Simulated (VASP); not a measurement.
# B2O3 (C2) in VASP: single point with PBE

Aim: the single point of B2O3 with PBE.

All numbers are computed with VASP 6.6.1; they aren't measurements. Logs are shortened: lines on timing, memory, paths and dates and some standing lists are left out, and cuts for length are marked.

### Step 1. The cell of the first run

The structure is monoclinic, space group C2 (No. 5). Conventional cell: a = 7.597 Å, b = 8.329 Å, c = 4.943 Å, α = 90.00°, β = 112.00°, γ = 90.00°. Within 1.8 Å of B (site symmetry 1) lie 3 O at 1.37 to 1.38 Å. Within 1.8 Å of B (site symmetry 1) lie 3 O at 1.37 to 1.38 Å. Within 1.8 Å of O (site symmetry 2) lie 2 B at 1.37 Å. O (site symmetry 1) has 2 B at 1.37 Å within 1.8 Å. O (site symmetry 1) has 2 B at 1.37 to 1.38 Å within 1.8 Å. Within 1.8 Å of O (site symmetry 2) lie 2 B at 1.38 Å.

### Step 2. Single point, PBE

Input file INCAR:

```
SYSTEM = B2O3
ALGO = Normal ; EDIFF = 1E-6
ENCUT = 520 ; GGA = PE
ISIF = 2 ; ISMEAR = 0
LASPH = .TRUE. ; LCHARG = .TRUE.
LELF = .TRUE. ; LREAL = .FALSE.
LVHAR = .TRUE. ; LWAVE = .FALSE.
NBANDS = 35 ; NELM = 100
PREC = Accurate ; SIGMA = 0.01
```

Input file KPOINTS:

```
k-points
0
G
  4 4 6
  0 0 0
```

Input file POSCAR:

```
B2O3
1.0
    3.7957814469     -4.1646693744      0.1384751016
    3.7957814469      4.1646693744      0.1384751016
   -2.0171576969      0.0000000000      4.5126744936
B O
4 6
Direct
    0.6965263105      0.9478176684      0.4343803522
    0.0521823316      0.3034736895      0.5656196478
    0.7496081982      0.5018694065      0.2547903827
    0.4981305935      0.2503918018      0.7452096173
    0.9381730956      0.0618269044      0.5000000000
    0.6294977273      0.7026232643      0.2749356123
    0.5102943836      0.0683233163      0.5077458605
    0.9316766837      0.4897056164      0.4922541395
    0.2973767357      0.3705022727      0.7250643877
    0.6908280032      0.3091719968      0.0000000000
```

Potentials or basis: VASP PAW PBE potentials, release 64 (B, O).

The run is started by

```console
$ cat potpaw_PBE.64/B/POTCAR potpaw_PBE.64/O/POTCAR > POTCAR
$ mpirun -np 1 vasp_std > vasp.out
```

OUTCAR:

```text
SYSTEM = B2O3
   EDIFF = 1E-6
   ENCUT = 520
   GGA = PE
   ISIF = 2
   ISMEAR = 0
   LASPH = .TRUE.
   LREAL = .FALSE.
   NELM = 100
   PREC = Accurate

 ion  position               nearest neighbor table
   1  0.697  0.948  0.434-   6 1.37   5 1.37   7 1.38
   2  0.052  0.303  0.566-   9 1.37   5 1.37   8 1.38
   3  0.750  0.502  0.255-   6 1.37   8 1.37  10 1.38
   4  0.498  0.250  0.745-   9 1.37   7 1.37  10 1.38
   5  0.938  0.062  0.500-   1 1.37   2 1.37
   6  0.629  0.703  0.275-   3 1.37   1 1.37
   7  0.510  0.068  0.508-   4 1.37   1 1.38
   8  0.932  0.490  0.492-   3 1.37   2 1.38
   9  0.297  0.371  0.725-   4 1.37   2 1.37
  10  0.691  0.309  0.000-   3 1.38   4 1.38

  LATTYP: Found a base centered monoclinic cell.
 ALAT       =     7.5966129680
 B/A-ratio  =     1.0964542730
 C/A-ratio  =     0.6506834875
 COS(beta)  =    -0.3745299177

  Lattice vectors:

 A1 = (   3.7957814469,  -4.1646693744,   0.1384751016)
 A2 = (   3.7957814469,   4.1646693744,   0.1384751016)
 A3 = (  -2.0171576969,   0.0000000000,   4.5126744936)

Analysis of symmetry for initial positions (statically):
=====================================================================
 Subroutine PRICEL returns:
 Original cell was already a primitive cell.

 Routine SETGRP: Setting up the symmetry group for a
 base centered monoclinic supercell.

 Subroutine GETGRP returns: Found  2 space group operations
 (whereof  2 operations were pure point group operations)
 out of a pool of  4 trial point group operations.

The static configuration has the point symmetry C_2 .

Analysis of symmetry for dynamics (positions and initial velocities):
=====================================================================
 Subroutine PRICEL returns:
 Original cell was already a primitive cell.

 Routine SETGRP: Setting up the symmetry group for a
 base centered monoclinic supercell.

 Subroutine GETGRP returns: Found  2 space group operations
 (whereof  2 operations were pure point group operations)
 out of a pool of  4 trial point group operations.

The dynamic configuration has the point symmetry C_2 .

 Subroutine INISYM returns: Found  2 space group operations
 (whereof  2 operations are pure point group operations),
 and found     1 'primitive' translations

----------------------------------------------------------------------------------------

                                     Primitive cell

  volume of cell :     145.0009

  direct lattice vectors                    reciprocal lattice vectors
     3.795781447 -4.164669374  0.138475102     0.129611594 -0.120057550  0.057936159
     3.795781447  4.164669374  0.138475102     0.129611594  0.120057550  0.057936159
    -2.017157697  0.000000000  4.512674494    -0.007954475  0.000000000  0.218042443

  length of vectors
     5.636630478  5.636630478  4.942990619     0.185928962  0.185928962  0.218187489

  position of ions in fractional coordinates (direct lattice)
     0.696526310  0.947817668  0.434380352
     0.052182332  0.303473690  0.565619648
     0.749608198  0.501869406  0.254790383
     0.498130594  0.250391802  0.745209617
     0.938173096  0.061826904  0.500000000
     0.629497727  0.702623264  0.274935612
     0.510294384  0.068323316  0.507745861
     0.931676684  0.489705616  0.492254139
     0.297376736  0.370502273  0.725064388
     0.690828003  0.309171997  0.000000000

  ion indices of the primitive-cell ions
   primitive index   ion index
                 1           1
                 2           2
                 3           3
                 4           4
                 5           5
                 6           6
                 7           7
                 8           8
                 9           9
                10          10

----------------------------------------------------------------------------------------

 KPOINTS: k-points

Automatic generation of k-mesh.
 Grid dimensions read from file:
 generate k-points for:    4    4    6

 Generating k-lattice:

  Cartesian coordinates                     Fractional coordinates (reciprocal lattice)
     0.032402899 -0.030014387  0.014484040     0.250000000  0.000000000  0.000000000
     0.032402899  0.030014387  0.014484040     0.000000000  0.250000000  0.000000000
    -0.001325746  0.000000000  0.036340407     0.000000000  0.000000000  0.166666667

  Length of vectors
     0.046482241  0.046482241  0.036364582

  Shift w.r.t. Gamma in fractional coordinates (k-lattice)
     0.000000000  0.000000000  0.000000000

 Subroutine IBZKPT returns following result:
 ===========================================

 Found     34 irreducible k-points:

 Following reciprocal coordinates:
            Coordinates               Weight
  0.000000  0.000000  0.000000      1.000000
  0.250000  0.000000  0.000000      4.000000
  0.500000  0.000000  0.000000      2.000000
  0.250000  0.250000  0.000000      2.000000
  0.500000  0.250000 -0.000000      4.000000
 -0.250000  0.250000  0.000000      2.000000
[... 16 lines left out ...]
  0.500000  0.250000  0.333333      4.000000
 -0.250000  0.250000  0.333333      4.000000
 [... further k-points ...]
   k-points           NKPTS =     34   k-points in BZ     NKDIM =     34   number of bands    NBANDS=     35
   number of dos      NEDOS =    301   number of ions     NIONS =     10
   total plane-waves  NPLWV =  70560
   dimension x,y,z NGX =    42 NGY =   42 NGZ =   40
   dimension x,y,z NGXF=    84 NGYF=   84 NGZF=   80
   ions per type =               4   6
   NGX,Y,Z   is equivalent  to a cutoff of  12.39, 12.39, 13.45 a.u.
   NGXF,Y,Z  is equivalent  to a cutoff of  24.77, 24.77, 26.91 a.u.
 SYSTEM =  B2O3
   PREC   = accura    normal or accurate (medium, high low for compatibility)
   ISTART =      0    job   : 0-new  1-cont  2-samecut
   ICHARG =      2    charge: 1-file 2-atom 10-const
   ISPIN  =      1    spin polarized calculation?
   LNONCOLLINEAR =      F non collinear calculations
   LSORBIT =      F    spin-orbit coupling
   LASPH  =      T    aspherical Exc in radial PAW
   ENCUT  =  520.0 eV  38.22 Ry    6.18 a.u.  10.48 10.48  9.19*2*pi/ulx,y,z
   NELM   =    100;   NELMIN=  2; NELMDL= -5     # of ELM steps
   EDIFF  = 0.1E-05   stopping-criterion for ELM
   LREAL  =      F    real-space projection
   EDIFFG = 0.1E-04   stopping-criterion for IOM
   NSW    =      0    number of steps for IOM
   IBRION =     -1    ionic relax: 0-MD 1-quasi-New 2-CG
   NFREE  =      0    steps in history (QN), initial steepest desc. (CG)
   ISIF   =      2    stress and relaxation
   ISYM   =      2    0-nonsym 1-usesym 2-fastsym
   POTIM  = 0.5000    time-step for ionic-motion
   TEBEG  =    0.0;   TEEND  =   0.0 temperature during run
   PSTRESS=    0.0 pullay stress
   NELECT =      48.0000    total number of electrons
   NUPDOWN=      -1.0000    fix difference up-down
   EMIN   =  10.00;   EMAX   =-10.00  energy-range for DOS
   EFERMI =   0.00;   METHOD = LEGACY
   ISMEAR =     0;   SIGMA  =   0.01  broadening in eV -4-tet -1-fermi 0-gaus
   EFERMI_NEDOS =   21; number of points for ismear=-14 and -15
   IALGO  =     38    algorithm
   IMIX   =      4    mixing-type and parameters
     AMIX     =   0.40;   BMIX     =  1.00
     AMIX_MAG =   1.60;   BMIX_MAG =  1.00
  volume/ion in A,a.u.               =      14.50        97.85
  Fermi-wavevector in a.u.,A,eV,Ry     =   1.132483  2.140083 17.449713  1.282518
  Thomas-Fermi vector in A             =   2.269184
   LORBIT       =      0    0 simple, 1 ext, 2 COOP (PROOUT), +10 PAW based schemes
   GGA     = PE    functional components
   LHFCALC =     F    Hartree Fock is set to
   AEXX    =    0.0000 exact exchange contribution
   IVDW    =     0    specifies the selected vdW correction
   LEPSILON=     F    determine dielectric tensor
   LRPA    =     F    only Hartree local field effects (RPA)
 non-spin polarized calculation
 Gauss-broadening in eV      SIGMA  =   0.01
  energy-cutoff  :      520.00
  volume of cell :      145.00
 maximum number of plane-waves:      3934
 NGX is ok and might be reduce to    42
   NGX = 21   NGY = 21   NGZ = 19

 number of electron      48.0000029 magnetization

 Free energy of the ion-electron system (eV)
  ---------------------------------------------------
  ext. energy  EPLUGINS =         0.00000000
  ---------------------------------------------------
  free energy    TOTEN  =       -80.36847014 eV

  energy without entropy =      -80.36847014  energy(sigma->0) =      -80.36847014

 E-fermi :  -2.7139     XC(G=0):  -7.3889

 val. band max:       -2.8119930443   @ k =  -0.0000  -0.0000   0.5000
 cond. band min:       3.2894701984   @ k =   0.5000   0.5000   0.0000
 fundamental gap:      6.1014632427
 Fermi energy:        -2.7138681546

 k-point     1 :       0.0000    0.0000    0.0000
  band No.  band energies     occupation
      1     -22.5050      2.00000
      2     -21.1587      2.00000
      3     -21.1112      2.00000
      4     -21.0963      2.00000
      5     -20.4730      2.00000
      6     -20.3767      2.00000
[... 27 lines left out ...]
     34      10.1588      0.00000
     35      10.2133      0.00000

 k-point     2 :       0.2500    0.0000    0.0000
  band No.  band energies     occupation
      1     -22.4186      2.00000
      2     -21.5535      2.00000
      3     -21.1076      2.00000
      4     -20.8228      2.00000
      5     -20.4189      2.00000
      6     -20.3918      2.00000
[... 27 lines left out ...]
     34      10.0135      0.00000
     35      10.8026      0.00000
[... 796 lines left out ...]
     34       9.0976      0.00000
     35      10.4865      0.00000

 k-point    24 :      -0.2500    0.2500    0.3333
  band No.  band energies     occupation
      1     -22.2088      2.00000
      2     -21.8993      2.00000
      3     -21.0625      2.00000
      4     -20.7715      2.00000
      5     -20.4011      2.00000
      6     -20.3673      2.00000
[... 27 lines left out ...]
     34       9.4090      0.00000
     35      10.2993      0.00000

 [... further k-points ...]

------------------------ aborting loop because EDIFF is reached ----------------------------------------

  FORCE on cell =-STRESS in cart. coord.  units (eV):
  Direction    XX          YY          ZZ          XY          YZ          ZX
  --------------------------------------------------------------------------------------
  -------------------------------------------------------------------------------------
  Total        0.0324241      0.2185677      0.1079185      0.0000000      0.0000000      0.1082575
  in kB        0.3582680      2.4150490      1.1924385      0.0000000      0.0000000      1.1961833
  external PRESSURE =       1.3219185 kB  Pullay stress =       0.0000000 kB

 VOLUME and BASIS-vectors are now :
 -----------------------------------------------------------------------------
  energy-cutoff  :      520.00
  volume of cell :      145.00
      direct lattice vectors                 reciprocal lattice vectors
     3.795781447 -4.164669374  0.138475102     0.129611594 -0.120057550  0.057936159
     3.795781447  4.164669374  0.138475102     0.129611594  0.120057550  0.057936159
    -2.017157697  0.000000000  4.512674494    -0.007954475  0.000000000  0.218042443

 POSITION                                       TOTAL-FORCE (eV/Angst)
 -----------------------------------------------------------------------------------
      5.36536      1.04655      2.18792        -0.041181     -0.000964     -0.043074
      0.20905      1.04655      2.60171         0.041181     -0.000964      0.043074
      4.23638     -1.03175      1.32308         0.004825      0.009925      0.004706
      1.33802     -1.03175      3.46654        -0.004825      0.009925     -0.004706
      2.78720     -3.64969      2.39481         0.000000      0.017034      0.000000
      4.50185      0.30454      1.42516         0.008472     -0.013912      0.007552
      1.17210     -1.84066      2.37142         0.016865     -0.004047      0.010701
      4.40230     -1.84066      2.41821        -0.016865     -0.004047     -0.010701
      1.07255      0.30454      3.36446        -0.008472     -0.013912     -0.007552
      3.79578     -1.58947      0.13848         0.000000      0.000961      0.000000
 -----------------------------------------------------------------------------------
    total drift:                                0.000000     -0.001543     -0.000000

  FREE ENERGIE OF THE ION-ELECTRON SYSTEM (eV)
  ---------------------------------------------------
  free  energy   TOTEN  =       -80.3684701436 eV

  energy  without entropy=      -80.3684701436  energy(sigma->0) =      -80.36847014
```

It took 2.8 min on 1 thread of Intel Xeon Platinum 8488C (Sapphire Rapids), shared host; peak memory 0.31 GiB.

Results:

* Free energy: -80.3685 eV
* Pressure: 0.1 GPa
* Largest force: 0.060 eV/Å
* Band gap on the k mesh: 6.10 eV (least direct gap 6.26 eV)

Forces on the atoms (eV/Å):
```
B   -0.041 -0.001 -0.043
B    0.041 -0.001  0.043
B    0.005  0.010  0.005
B   -0.005  0.010 -0.005
O    0.000  0.017  0.000
O    0.008 -0.014  0.008
O    0.017 -0.004  0.011
O   -0.017 -0.004 -0.011
O   -0.008 -0.014 -0.008
O    0.000  0.001  0.000
```
